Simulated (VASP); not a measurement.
# KMo (Pm-3m) in VASP: further runs, part 2 of 2

VASP 6.6.1. The steps go on from the part before.

## (3) Relaxation of cell and atoms, PBEsol

This run uses another cell than the first one, of 41.61 Å³/atom, 1.789 times its volume.

INCAR

```
PREC = Accurate
ENCUT = 600
EDIFF = 1E-7
ISMEAR = 0
SIGMA = 0.1
LREAL = False
LASPH = True
NELM = 80
ALGO = Normal
ISIF = 3
LWAVE = False
LCHARG = False
GGA = PS
IBRION = 2
NSW = 100
EDIFFG = -0.005
```

KPOINTS

```
regular mesh
0
Gamma
  10 10 10
```

POSCAR

```
KMo
1.0
    4.3659213100      0.0000000000      0.0000000000
    0.0000000000      4.3659213100      0.0000000000
    0.0000000000      0.0000000000      4.3659213100
K Mo
1 1
Direct
    0.0000000000      0.0000000000      0.0000000000
    0.5000000000      0.5000000000      0.5000000000
```

Potentials or basis: VASP PAW PBE potentials, release 64 (K_sv, Mo_sv).

The run is started by

```sh
$ cat potpaw_PBE.64/K_sv/POTCAR potpaw_PBE.64/Mo_sv/POTCAR > POTCAR
$ mpirun -np 1 vasp_std > vasp.out
```

OUTCAR:

```text
PREC = Accurate
   ENCUT = 600
   EDIFF = 1E-7
   ISMEAR = 0
   LREAL = False
   LASPH = True
   NELM = 80
   ISIF = 3
   GGA = PS
   IBRION = 2
   NSW = 100
   EDIFFG = -0.005

 ion  position               nearest neighbor table
   1  0.000  0.000  0.000-
   2  0.500  0.500  0.500-

  LATTYP: Found a simple cubic cell.
 ALAT       =     4.3659213100

  Lattice vectors:

 A1 = (   4.3659213100,   0.0000000000,   0.0000000000)
 A2 = (   0.0000000000,   4.3659213100,   0.0000000000)
 A3 = (   0.0000000000,   0.0000000000,   4.3659213100)
[... 175 lines left out ...]
  free energy    TOTEN  =        -5.90255655 eV

  energy without entropy =       -5.83030087  energy(sigma->0) =       -5.86642871

------------------------ aborting loop because EDIFF is reached ----------------------------------------

  FORCE on cell =-STRESS in cart. coord.  units (eV):
  Direction    XX          YY          ZZ          XY          YZ          ZX
  --------------------------------------------------------------------------------------
  -------------------------------------------------------------------------------------
  Total       -3.1026047     -3.1026047     -3.1026047     -0.0000000     -0.0000000      0.0000000
  in kB      -59.7323103    -59.7323103    -59.7323103     -0.0000000     -0.0000000      0.0000000
  external PRESSURE =     -59.7323103 kB  Pullay stress =       0.0000000 kB
[... 1121 lines left out ...]
--------------------------------------- Ionic step        8  -------------------------------------------

 number of electron      23.0000000 magnetization

 Free energy of the ion-electron system (eV)
  ---------------------------------------------------
  ext. energy  EPLUGINS =         0.00000000
  ---------------------------------------------------
  free energy    TOTEN  =        -6.99882321 eV

  energy without entropy =       -6.97150520  energy(sigma->0) =       -6.98516421

 E-fermi :   4.4672     XC(G=0): -10.4234

 val. band max:        4.4633561385   @ k =   0.3000   0.3000   0.1000
 cond. band min:       4.4766689659   @ k =   0.5000   0.2000   0.1000
 fundamental gap:      0.0133128274
 Fermi energy:         4.4672249379
[... 461 lines left out ...]
  FREE ENERGIE OF THE ION-ELECTRON SYSTEM (eV)
  ---------------------------------------------------
  free  energy   TOTEN  =        -6.9988232138 eV

  energy  without entropy=       -6.9715052008  energy(sigma->0) =       -6.98516421

 reached required accuracy - stopping structural energy minimisation
```

CONTCAR:

```text
KMo
   1.00000000000000
     3.6053754116606807   -0.0000000000000000    0.0000000000000000
    -0.0000000000000000    3.6053754116606807    0.0000000000000000
    -0.0000000000000000   -0.0000000000000001    3.6053754116606807
  K               Mo
     1     1
Direct
     0.0000000000000000    0.0000000000000000    0.0000000000000000
     0.5000000000000000    0.5000000000000000    0.5000000000000000

  0.00000000E+00  0.00000000E+00  0.00000000E+00
  0.00000000E+00  0.00000000E+00  0.00000000E+00
```

It took 5.8 min on 1 thread of AMD EPYC 7R13 (Zen 3), shared host; peak memory 0.25 GiB.

Results:

```yaml
Free_energy: -6.9988 eV
Relaxed_volume: 23.43 Å³/atom
Relaxed_cell: a = 3.605 Å, b = 3.605 Å, c = 3.605 Å, α = 90.00°, β = 90.00°, γ = 90.00°
Space_group_after_relaxing_to_0.05_Å: Pm-3m (No. 221)
Energy_gained_by_relaxing: 548.1 meV/atom
Ionic_steps: 8
Pressure_after_relaxing: 0.0 GPa
```

Step by step:
```
step  energy change (eV)  largest force (eV/Å)  pressure (GPa)  volume (Å³)
   1              0.0000                0.0000           -5.97        83.22
   2             -0.6496                0.0000           -5.73        65.90
   3              0.5871                0.0000           44.64        28.62
   4             -0.9738                0.0000           -3.96        55.55
   5             -1.0850                0.0000            1.70        44.69
   6             -1.0959                0.0000           -0.30        47.33
   7             -1.0962                0.0000            0.10        46.74
   8             -1.0963                0.0000            0.01        46.87
```

Final structure:
```
K Mo
1.0
     3.60538    0.00000    0.00000
     0.00000    3.60538    0.00000
     0.00000    0.00000    3.60538
K Mo
1 1
Direct
  0.00000 0.00000 0.00000
  0.50000 0.50000 0.50000
```

Levels at points of the mesh, in eV from the Fermi level:
```csv
k point,band 7,band 8,band 9,band 10,band 11,band 12,band 13,band 14,band 15
"(0.00, 0.00, 0.00)",-13.01,-13.01,-3.73,-1.76,-1.76,0.64,0.64,0.64,6.29
"(0.50, 0.00, 0.00)",-12.99,-12.99,-1.38,-1.15,0.04,0.27,0.27,0.86,2.43
"(0.50, 0.50, 0.00)",-13.46,-12.92,-1.87,-1.50,-0.26,-0.26,1.57,2.82,3.09
"(0.50, 0.50, 0.50)",-13.46,-13.46,-0.44,-0.44,-0.44,1.63,1.63,1.98,1.98
```

Caveat: the volume moved by over 15 % at a fixed basis, so the end points are rough; the PAW data sets were made with another functional, which shifts forces and pressure a little.
